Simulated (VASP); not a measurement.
An input for the unnamed code (written as the equivalent of a VASP run, and not itself run):

Unnamed-code input:
```yaml
crystal:
  lattice:
    - [1.4866302, -2.5749186, 0.0000000]
    - [1.4866302, 2.5749186, 0.0000000]
    - [0.0000000, 0.0000000, 3.2488922]
  atoms:
    - { symbol: Al, position: [0.0000000, 1.0000000, 0.0000000] }
    - { symbol: B, position: [0.3333330, 0.6666670, 0.5000000] }
    - { symbol: B, position: [0.6666670, 0.3333330, 0.5000000] }
kpoints:
  mp_grid: { grid: [11, 11, 9] }
hamiltonian:
  xc: lda
  pseudopotentials: { kind: paw }
scf:
  occupations: { method: methfessel_paxton, width: 0.1 }
  max_iter: 100
relax:
  max_steps: 60
  f_tol: 0.02
  cell: {}
output: { forces: true, stress: true, eigenvalues: true }
```

Q: Write the VASP files for the same calculation (LDA).

A: Several could match; the one computed here: 
File KPOINTS:
```
Automatic mesh
0
Gamma
 11 11 9
0 0 0
```

POSCAR:
```
AlB2
1.0
  1.4866301994  -2.5749185891   0.0000000000
  1.4866301994   2.5749185891   0.0000000000
  0.0000000000   0.0000000000   3.2488921961
Al B
1 2
Cartesian
  1.4866301994   2.5749185891   0.0000000000
  1.4866301994   0.8583079130   1.6244460980
  1.4866301994  -0.8583079130   1.6244460980
```

### INCAR
```
ALGO=Normal
EDIFF=1E-6
EDIFFG=-0.02
ENCUT=520
IBRION=2
ISIF=3
ISMEAR=1
LASPH=.TRUE.
LCHARG=.FALSE.
LREAL=.FALSE.
LWAVE=.FALSE.
NELM=100
NSW=60
PREC=Accurate
SIGMA=0.1
SYSTEM=AlB2
```

POTCAR, in this order: Al B (LDA.64 set). Program: vasp_std.

What does not carry over: each code has its own PAW files, so the cut-off isn't converted (ENCUT is set for VASP's; basis.ecutwfc is left out, and the unnamed code then takes the one that its files recommend); the unnamed code stops its SCF on the density residual and VASP on the energy change (EDIFF); the unnamed code's lda is the Perdew-Wang form, while the LDA potentials of VASP carry Perdew-Zunger's.

The compound is AlB2 in the AlB2 type structure. This run relaxes it. Symmetry was kept, so distortions that lower it aren't found. The start is the result of an earlier pass.
